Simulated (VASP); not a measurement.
# Adsorption of H2O on Si(100), buckled dimers, part 2 of 10

Aim: how strongly H2O binds to Si(100), buckled dimers, and how it shifts the vacuum level. The molecule starts over a lower dimer atom site, upright.

VASP 6.6.1, plane waves and PAW; the level of theory is named at each step.

So far: Starting point; Surface relaxation.

## Step 2: Surface relaxation (continued)

Level of this step: PBE with D3(BJ); plane waves and PAW (Si, H) (VASP).

Step by step:

| step | energy less that of the first step (eV) | largest force (eV/Å) |
| --- | --- | --- |
| 1 | 0.0000 | 1.3286 |
| 2 | -0.4046 | 0.9781 |
| 3 | -0.7862 | 0.8300 |
| 4 | -0.8278 | 0.6840 |
| 5 | -0.8325 | 0.7030 |
| 6 | -0.9538 | 0.4139 |
| 7 | -0.9838 | 0.4464 |
| 8 | -1.0475 | 0.3007 |
| 9 | -1.0601 | 0.3348 |
| 10 | -1.0807 | 0.1324 |
| 11 | -1.0873 | 0.1336 |
| 12 | -1.0941 | 0.0991 |
| 13 | -1.0943 | 0.1060 |
| 14 | -1.0976 | 0.0581 |
| 15 | -1.0976 | 0.0590 |
| 16 | -1.0994 | 0.0379 |
| 17 | -1.0998 | 0.0452 |
| 18 | -1.1005 | 0.0176 |

The atoms that moved most (Å):

| atom | dx | dy | dz | length |
| --- | --- | --- | --- | --- |
| Si23 | 0.000 | -0.226 | -0.197 | 0.300 |
| Si22 | 0.000 | 0.226 | -0.197 | 0.300 |
| Si21 | 0.000 | -0.125 | -0.172 | 0.213 |
| Si24 | 0.000 | 0.125 | -0.172 | 0.213 |
| Si20 | 0.116 | -0.094 | 0.021 | 0.150 |
| Si19 | -0.116 | -0.094 | 0.021 | 0.150 |
| Si17 | 0.116 | 0.094 | 0.021 | 0.150 |
| Si18 | -0.116 | 0.094 | 0.021 | 0.150 |

Final coordinates:

```xyz
32
Lattice="7.7075 0.0000 0.0000 0.0000 7.7075 0.0000 0.0000 0.0000 25.1116" Properties=species:S:1:pos:R:3
Si    0.0000    0.0000    8.5028
Si    3.8537    0.0000    8.5028
Si    0.0000    3.8537    8.5028
Si    3.8537    3.8537    8.5028
Si    1.9269    0.0000    9.8653
Si    5.7806    0.0000    9.8653
Si    1.9269    3.8537    9.8653
Si    5.7806    3.8537    9.8653
Si    1.9269    1.9181   11.1479
Si    5.7806    1.9356   11.1479
Si    1.9269    5.7706   11.2926
Si    5.7806    5.7906   11.2926
Si    0.0000    1.9269   12.4592
Si    3.8537    1.9269   12.4592
Si    0.0000    5.7806   12.7034
Si    3.8537    5.7806   12.7034
Si    0.1158    0.0937   13.9735
Si    3.7379    0.0937   13.9735
Si   -0.1158    3.7600   13.9735
Si    3.9695    3.7600   13.9735
Si    1.9269    0.6253   15.4430
Si    5.7806    0.9760   14.7185
Si    1.9269    2.8777   14.7185
Si    5.7806    3.2284   15.4430
H     0.0000    1.1026    7.5000
H     0.0000    6.6049    7.5000
H     3.8537    1.1026    7.5000
H     3.8537    6.6049    7.5000
H     0.0000    4.9563    7.5000
H     0.0000    2.7511    7.5000
H     3.8537    4.9563    7.5000
H     3.8537    2.7511    7.5000
```

This step gave:

```
electronic cycles              : 167
electrons                      : 104
free energy (TOTEN)            : -156.7578 eV
Fermi energy                   : -1.436 eV
metallic                       : no
dipole moment                  : 0, 0, 0.02905 e·Å
gap on the k-mesh              : 0.2408 eV
least direct gap on the k-mesh : 0.4879 eV
```

The run ended after 18 ionic steps, 1.100 eV below its first step, once the forces on the free atoms met EDIFFG = -0.03.

VASP counts the dipole in electrons times Å, so a positive number points the physical dipole along −c.

## Step 3: Potential and states of the slab

A static run writes the electrostatic potential without exchange and correlation (LVHAR), which is flat in the vacuum and gives the level to count from. The dipole correction cancels the field that unlike faces would set up across the vacuum.

Contents of INCAR:

```
SYSTEM = Si3H
PREC = Normal
ENCUT = 400
EDIFF = 1E-06
NELM = 120
ISMEAR = 0
SIGMA = 0.05
LREAL = Auto
ALGO = Fast
GGA = PE
IVDW = 12
LORBIT = 11
LWAVE = .FALSE.
LCHARG = .TRUE.
IDIPOL = 3
LDIPOL = .TRUE.
DIPOL = 0.5 0.5 0.429
LVHAR = .TRUE.
LVACPOTAV = .TRUE.
LELF = .TRUE.
NEDOS = 1500
```

Contents of POSCAR:

```
Si3H
1.0
    7.7074639149      0.0000000000      0.0000000000
    0.0000000000      7.7074639149      0.0000000000
    0.0000000000      0.0000000000     25.1115790000
Si H
24 8
Direct
    0.0000000000      0.0000000000      0.3385995800
    0.5000000000      0.0000000000      0.3385995800
    0.0000000000      0.5000000000      0.3385995800
    0.5000000000      0.5000000000      0.3385995800
    0.2500000000      0.0000000000      0.3928574100
    0.7500000000      0.0000000000      0.3928574100
    0.2500000000      0.5000000000      0.3928574100
    0.7500000000      0.5000000000      0.3928574100
    0.2500000000      0.2488630068      0.4439339518
    0.7500000000      0.2511369932      0.4439339518
    0.2500000000      0.7487048551      0.4496957055
    0.7500000000      0.7512951449      0.4496957055
    0.0000000000      0.2500000000      0.4961528683
    0.5000000000      0.2500000000      0.4961528683
    0.0000000000      0.7500000000      0.5058784367
    0.5000000000      0.7500000000      0.5058784367
    0.0150261123      0.0121596440      0.5564581337
    0.4849738877      0.0121596440      0.5564581337
    0.9849738877      0.4878403560      0.5564581337
    0.5150261123      0.4878403560      0.5564581337
    0.2500000000      0.0811329844      0.6149737526
    0.7500000000      0.1266337891      0.5861255659
    0.2500000000      0.3733662109      0.5861255659
    0.7500000000      0.4188670156      0.6149737526
    0.0000000000      0.1430561400      0.2986670000
    0.0000000000      0.8569438600      0.2986670000
    0.5000000000      0.1430561400      0.2986670000
    0.5000000000      0.8569438600      0.2986670000
    0.0000000000      0.6430561400      0.2986670000
    0.0000000000      0.3569438600      0.2986670000
    0.5000000000      0.6430561400      0.2986670000
    0.5000000000      0.3569438600      0.2986670000
```

Contents of KPOINTS:

```
Automatic mesh
0
Gamma
3 3 1
0 0 0
```

Potentials, in the order of the species: Si and H (PBE family, release 64).

Started as:

```sh
$ mpirun -np 8 vasp_std
```

The log of the run:

```text
[banner, memory and clock lines left out]
running    8 mpi-ranks, on    1 nodes
 distrk:  each k-point on    8 cores,    1 groups
 distr:  one band on    1 cores,    8 groups

 POSCAR found type information on POSCAR SiH
 POSCAR found :  2 types and      32 ions
|                                                                             |
|           W    W    AA    RRRRR   N    N  II  N    N   GGGG   !!!           |
|           W    W   A  A   R    R  NN   N  II  NN   N  G    G  !!!           |
|           W    W  A    A  R    R  N N  N  II  N N  N  G       !!!           |
|           W WW W  AAAAAA  RRRRR   N  N N  II  N  N N  G  GGG   !            |
|           WW  WW  A    A  R   R   N   NN  II  N   NN  G    G                |
|           W    W  A    A  R    R  N    N  II  N    N   GGGG   !!!           |
|                                                                             |
|     For optimal performance we recommend to set                             |
|       NCORE = 2 up to number-of-cores-per-socket                            |
|     NCORE specifies how many cores store one orbital (NPAR=cpu/NCORE).      |
|     This setting can greatly improve the performance of VASP for DFT.       |
|     The default, NCORE=1 might be grossly inefficient on modern             |
|     multi-core architectures or massively parallel machines. Do your        |
|     Unfortunately you need to use the default for GW and RPA                |
|     calculations (for HF NCORE is supported but not extensively tested      |
|     yet).                                                                   |
|                                                                             |

 LDA part: xc-table for (Slater+PW92), standard interpolation
 POSCAR, INCAR and KPOINTS ok, starting setup
 FFT: planning ... GRIDC
 FFT: planning ... GRID_SOFT
 FFT: planning ... GRID
 WAVECAR not read
 entering main loop
       N       E                     dE             d eps       ncg     rms          rms(c)
DAV:   1     0.473868991878E+03    0.47387E+03   -0.28907E+04   576   0.848E+02
DAV:   2    -0.992915539064E+02   -0.57316E+03   -0.55431E+03   800   0.178E+02
DAV:   3    -0.153903438889E+03   -0.54612E+02   -0.53978E+02   672   0.560E+01
DAV:   4    -0.155955329060E+03   -0.20519E+01   -0.20453E+01   872   0.125E+01
DAV:   5    -0.156011041194E+03   -0.55712E-01   -0.55691E-01   800   0.211E+00    0.191E+01
RMM:   6    -0.152035720803E+03    0.39753E+01   -0.32162E+00   650   0.355E+00    0.112E+01
RMM:   7    -0.150602712302E+03    0.14330E+01   -0.58883E+00   643   0.531E+00    0.157E+00
RMM:   8    -0.150549921010E+03    0.52791E-01   -0.50049E-01   691   0.221E+00    0.812E-01
RMM:   9    -0.150533715326E+03    0.16206E-01   -0.21004E-01   712   0.119E+00    0.336E-01
RMM:  10    -0.150535921290E+03   -0.22060E-02   -0.45873E-02   816   0.578E-01    0.265E-01
RMM:  11    -0.150535114127E+03    0.80716E-03   -0.83883E-03   739   0.255E-01    0.130E-01
RMM:  12    -0.150535047599E+03    0.66528E-04   -0.49847E-03   719   0.175E-01    0.649E-02
RMM:  13    -0.150536765895E+03   -0.17183E-02   -0.14817E-03   734   0.106E-01    0.369E-02
RMM:  14    -0.150538203512E+03   -0.14376E-02   -0.69001E-04   724   0.667E-02    0.210E-02
RMM:  15    -0.150539080204E+03   -0.87669E-03   -0.35515E-04   760   0.433E-02    0.138E-02
RMM:  16    -0.150539526981E+03   -0.44678E-03   -0.81484E-05   715   0.237E-02    0.801E-03
RMM:  17    -0.150539788996E+03   -0.26202E-03   -0.33792E-05   707   0.148E-02    0.473E-03
RMM:  18    -0.150539898773E+03   -0.10978E-03   -0.15670E-05   637   0.899E-03    0.359E-03
RMM:  19    -0.150540028847E+03   -0.13007E-03   -0.11077E-05   637   0.723E-03    0.145E-03
RMM:  20    -0.150540075948E+03   -0.47101E-04   -0.45894E-06   577   0.450E-03    0.159E-03
RMM:  21    -0.150540122621E+03   -0.46672E-04   -0.35140E-06   563   0.329E-03    0.787E-04
RMM:  22    -0.150540137405E+03   -0.14784E-04   -0.75933E-07   459   0.192E-03    0.576E-04
RMM:  23    -0.150540146994E+03   -0.95895E-05   -0.68107E-07   453   0.150E-03    0.485E-04
RMM:  24    -0.150540148757E+03   -0.17627E-05   -0.12675E-07   290   0.967E-04    0.206E-04
RMM:  25    -0.150540149073E+03   -0.31633E-06   -0.28626E-08   210   0.770E-04
|                                                                             |
|           W    W    AA    RRRRR   N    N  II  N    N   GGGG   !!!           |
|           W    W   A  A   R    R  NN   N  II  NN   N  G    G  !!!           |
|           W    W  A    A  R    R  N N  N  II  N N  N  G       !!!           |
|           W WW W  AAAAAA  RRRRR   N  N N  II  N  N N  G  GGG   !            |
|           WW  WW  A    A  R   R   N   NN  II  N   NN  G    G                |
|           W    W  A    A  R    R  N    N  II  N    N   GGGG   !!!           |
|                                                                             |
|     Did not find any points to average over, which means that no vacuum     |
|     field-free region was found. Please increase the size of  your cell     |
|     in the dimension of the dipole correction to obtain accurate            |
|     workfunction values.                                                    |
|                                                                             |

   1 F= -.15675788E+03 E0= -.15675786E+03  d E =-.374108E-04
```

The job ended after 80 s (8 MPI ranks of Intel Xeon Platinum 8488C (Sapphire Rapids), shared host; peak memory 1.9 GiB; 10 min of CPU time).

OUTCAR, selected parts (step 3):

```text
 Found      4 irreducible k-points:

   k-points           NKPTS =      4   k-points in BZ     NKDIM =      4   number of bands    NBANDS=     72

   NELECT =     104.0000    total number of electrons

 dipolmoment           0.000000      0.000000      0.025781 electrons x Angstroem

 E-fermi :  -1.4392

 k-point     1 :       0.0000    0.0000    0.0000
  band No.  band energies     occupation
    ...
     48      -2.2059      2.00000
     49      -2.0983      2.00000
     50      -2.0598      2.00000
     51      -1.8260      2.00000
     52      -1.8133      2.00000
     53      -1.3255      0.00130
     54      -0.4911      0.00000
     55      -0.4035      0.00000
     56      -0.3221      0.00000
     57      -0.0966      0.00000
    ...

 k-point     2 :       0.3333    0.0000    0.0000
  band No.  band energies     occupation
    ...
     48      -2.5343      2.00000
     49      -2.1825      2.00000
     50      -2.1127      2.00000
     51      -1.9957      2.00000
     52      -1.6523      2.00000
     53      -0.7056      0.00000
     54      -0.5630      0.00000
     55       0.0979      0.00000
     56       0.2830      0.00000
     57       0.4956      0.00000
    ...

 Edisp (eV)   -6.21773

  Total      -4.44007     5.46982    -5.55280     0.00000     0.00000     0.00000
  in kB      -4.76874     5.87472    -5.96384     0.00000     0.00000     0.00000
  external pressure =       -1.62 kB  Pullay stress =        0.00 kB

 POSITION                                       TOTAL-FORCE (eV/Angst)
 -----------------------------------------------------------------------------------
      0.00000      0.00000      8.50277         0.002345     -0.158390     -0.316342
      3.85373      0.00000      8.50277        -0.002345     -0.158390     -0.316342
      0.00000      3.85373      8.50277        -0.002345      0.158390     -0.316342
      3.85373      3.85373      8.50277         0.002345      0.158390     -0.316342
      1.92687      0.00000      9.86527         0.000000     -0.465506     -0.308288
      5.78060      0.00000      9.86527         0.000000     -0.299881     -0.293211
      1.92687      3.85373      9.86527         0.000000      0.299881     -0.293211
      5.78060      3.85373      9.86527         0.000000      0.465506     -0.308288
      1.92687      1.91810     11.14788         0.000000     -0.004223      0.013300
      5.78060      1.93563     11.14788         0.000000      0.004223      0.013300
      1.92687      5.77062     11.29257         0.000000      0.004275     -0.013414
      5.78060      5.79058     11.29257         0.000000     -0.004275     -0.013414
      0.00000      1.92687     12.45918         0.000000      0.000000     -0.003126
      3.85373      1.92687     12.45918         0.000000      0.000000     -0.003126
      0.00000      5.78060     12.70341         0.000000      0.000000      0.013421
      3.85373      5.78060     12.70341         0.000000      0.000000      0.013421
      0.11581      0.09372     13.97354        -0.006515      0.000340     -0.005780
      3.73792      0.09372     13.97354         0.006515      0.000340     -0.005780
      7.59165      3.76001     13.97354         0.006515     -0.000340     -0.005780
      3.96955      3.76001     13.97354        -0.006515     -0.000340     -0.005780
      1.92687      0.62533     15.44296         0.000000      0.005259     -0.017023
      5.78060      0.97603     14.71854         0.000000     -0.010406     -0.012908
      1.92687      2.87771     14.71854         0.000000      0.010406     -0.012908
      5.78060      3.22840     15.44296         0.000000     -0.005259     -0.017023
      0.00000      1.10260      7.50000         0.005133      0.112611      0.333153
      0.00000      6.60486      7.50000        -0.011143     -0.092494      0.299595
      3.85373      1.10260      7.50000        -0.005133      0.112611      0.333153
      3.85373      6.60486      7.50000         0.011143     -0.092494      0.299595
      0.00000      4.95633      7.50000         0.011143      0.092494      0.299595
      0.00000      2.75113      7.50000        -0.005133     -0.112611      0.333153
      3.85373      4.95633      7.50000        -0.011143      0.092494      0.299595
      3.85373      2.75113      7.50000         0.005133     -0.112611      0.333153
 -----------------------------------------------------------------------------------
    total drift:                                0.000000     -0.000000      0.082955

  FREE ENERGIE OF THE ION-ELECTRON SYSTEM (eV)
  ---------------------------------------------------
  free  energy   TOTEN  =      -156.7578797254 eV

  energy  without entropy=     -156.7578423146  energy(sigma->0) =     -156.75786102

 vacuum level on the upper side and lower side of the slab         3.573         3.495

[... 8 parts as in an earlier step ...]

[... 4 further parts left out ...]
```

This step gave:

```
electronic cycles                                 : 25
free energy (TOTEN)                               : -156.7579 eV
Fermi energy                                      : -1.439 eV
dipole moment                                     : 0, 0, 0.02578 e·Å
vacuum levels                                     : 3.573, 3.495 eV
ionisation potentials of the upper and lower face : 5.139, 5.061 eV
electron affinities of the upper and lower face   : 4.899, 4.821 eV
least direct gap on the k-mesh                    : 0.4878 eV
```

The density of states has structure finer than the step of the table below, so its rows give means over 0.5 eV, whole bins alone (the curve runs from -12.0 to 4.69 eV). Peaks (eV: height): total -2.23: 29.4, 2.93: 25.3, 3.33: 29.8, 3.67: 30.5; Si s -10.28: 6.28, -9.31: 9.16, -8.57: 7.79, -7.84: 6.33; Si p -2.23: 8.80, -1.89: 7.79, -1.66: 8.45, -0.98: 9.23; H s -4.78: 2.13, -4.10: 1.72, -3.87: 2.15, -2.23: 2.26.

Means over bins of 0.057 eV. The density of states by energy, zero at the valence-band top; means over each step; values in states/eV/cell:

| energy (eV) | total | Si s | Si p | H s |
| --- | --- | --- | --- | --- |
| -11.5 | 1.48 | 0.615 | 0.0186 | 0.00297 |
| -11.0 | 2.51 | 1.04 | 0.0457 | 0.00483 |
| -10.5 | 5.84 | 2.38 | 0.160 | 0.0515 |
| -10.0 | 3.54 | 1.46 | 0.0905 | 0.0510 |
| -9.5 | 10.5 | 4.36 | 0.382 | 0.149 |
| -9.0 | 4.36 | 1.78 | 0.164 | 0.143 |
| -8.5 | 13.1 | 5.19 | 0.616 | 0.539 |
| -8.0 | 6.99 | 2.74 | 0.366 | 0.366 |
| -7.5 | 4.60 | 1.79 | 0.349 | 0.127 |
| -7.0 | 5.05 | 1.72 | 0.461 | 0.288 |
| -6.5 | 6.75 | 2.18 | 0.765 | 0.336 |
| -6.0 | 9.84 | 2.76 | 1.45 | 0.295 |
| -5.5 | 7.09 | 1.90 | 1.08 | 0.302 |
| -5.0 | 5.38 | 0.994 | 0.880 | 0.542 |
| -4.5 | 7.17 | 1.32 | 1.27 | 0.596 |
| -4.0 | 7.71 | 0.510 | 1.64 | 1.14 |
| -3.5 | 13.2 | 0.942 | 3.60 | 0.450 |
| -3.0 | 14.6 | 0.641 | 4.37 | 0.485 |
| -2.5 | 16.1 | 0.497 | 5.11 | 0.885 |
| -2.0 | 18.8 | 0.518 | 6.25 | 0.896 |
| -1.5 | 17.9 | 0.315 | 6.20 | 0.903 |
| -1.0 | 11.0 | 0.155 | 4.08 | 0.307 |
| -0.5 | 8.37 | 0.270 | 2.87 | 0.187 |
| 0.0 | 5.27 | 0.327 | 1.66 | 0.0234 |
| 0.5 | 1.08 | 0.109 | 0.212 | 0.00134 |
| 1.0 | 6.93 | 0.404 | 1.71 | 0.0347 |
| 1.5 | 2.80 | 0.251 | 0.404 | 0.0102 |
| 2.0 | 11.4 | 1.29 | 1.51 | 0.181 |
| 2.5 | 13.8 | 1.37 | 2.04 | 0.167 |
| 3.0 | 16.8 | 1.62 | 2.67 | 0.167 |
| 3.5 | 20.0 | 1.38 | 3.38 | 0.245 |
| 4.0 | 6.49 | 0.351 | 1.11 | 0.0594 |

The planar average of the electrostatic potential oscillates, so the rows of the table below give means over windows of 1.39 Å about each position, cut where the curve ends. Its maxima inside the range that stand out by 2 % of the span (Å: eV): 9.2: -3.11, 10.6: -3.34, 11.9: -3.54, 13.3: -3.25. Its minima: 8.6: -7.18, 9.9: -7.76, 11.3: -7.63, 12.6: -7.38, 14.2: -9.11.

Zero at the Fermi level. Planar average of the electrostatic potential against height; means over each step:

height (Å), planar average of the electrostatic potential (eV) and a bar from the least value:
```
     0.69       4.93 ##############################
     2.08       4.93 ##############################
     3.48       4.93 ##############################
     4.87       4.93 ##############################
     6.26       4.71 #############################
     7.65      -0.11 #################
     9.04      -5.41 ####
    10.43      -5.70 ###
    11.82      -5.65 ###
    13.21      -5.66 ###
    14.60      -6.79 
    15.99       0.75 ###################
    17.38       4.82 ##############################
    18.77       5.01 ##############################
    20.16       5.01 ##############################
    21.55       5.01 ##############################
    22.94       5.00 ##############################
    24.33       4.93 ##############################
```

Density of states in the PAW spheres, an atom over height of the layer and energy from the Fermi level.

Ten even steps from '_' (0.000 states/eV) to '@' (0.438 states/eV), each cell a mean:
```
________________..__
__________..__..::==
__....--..==..::==@@
__..--::......::--==
..::==++++--++==++**
::++++++++++****++++
::%%##==++**++**==++
--######%%++**++====
..++++++**==++--==::
..==**++++========--
..--==++==++====----
::++----::------::..
::==..____..........
..::......::::--==--
..::__--..::..::::::
....::::--..::----::
__..==--==::--::----
__--++==--++--==--::
..--==--------......
__::::....::==..::--
__..::..::..........
__==....--==::::==--
```
Columns: height of the layer (Å) from 7.5 to 15.4 (not evenly spaced); rows upwards: energy from the Fermi level (eV) from -7.9 to 0.5.

Force (size) by element, in eV/Å:

| element | atoms | mean | spread (r.m.s.) | least | largest |
| --- | --- | --- | --- | --- | --- |
| Si | 24 | 0.148 | 0.199 | 0.003 | 0.558 |
| H | 8 | 0.333 | 0.019 | 0.314 | 0.352 |

The atoms with the largest values:

| atom | x, y, z (Å) | force (eV/Å) |
| --- | --- | --- |
| Si8 | 5.78, 3.85, 9.87 | 0.000, 0.466, -0.308 |
| Si5 | 1.93, 0.00, 9.87 | 0.000, -0.466, -0.308 |
| Si7 | 1.93, 3.85, 9.87 | 0.000, 0.300, -0.293 |
| Si6 | 5.78, 0.00, 9.87 | 0.000, -0.300, -0.293 |
| Si4 | 3.85, 3.85, 8.50 | 0.002, 0.158, -0.316 |
| Si3 | 0.00, 3.85, 8.50 | -0.002, 0.158, -0.316 |
| Si2 | 3.85, 0.00, 8.50 | -0.002, -0.158, -0.316 |
| Si1 | 0.00, 0.00, 8.50 | 0.002, -0.158, -0.316 |

(Part 2 of 10 ends here.)

[Lines on the potential files, build, host, timing and source positions are cut from VASP's logs without a mark.]

[Logs are printed without paths, hosts, clocks, repeated set-up lines and the standing remarks that a program may print on its own settings, such as how far it seeks lower states.]

[Hosts, paths, dates, database ids (printed as entryN), source tags and the programs' standing remarks are cut or masked in the printed files.]

[Runs that stopped without an error message from VASP are left out.]

[In band tables of VASP the shares of atoms and orbitals are scaled to a sum of 1 inside the atoms' spheres.]
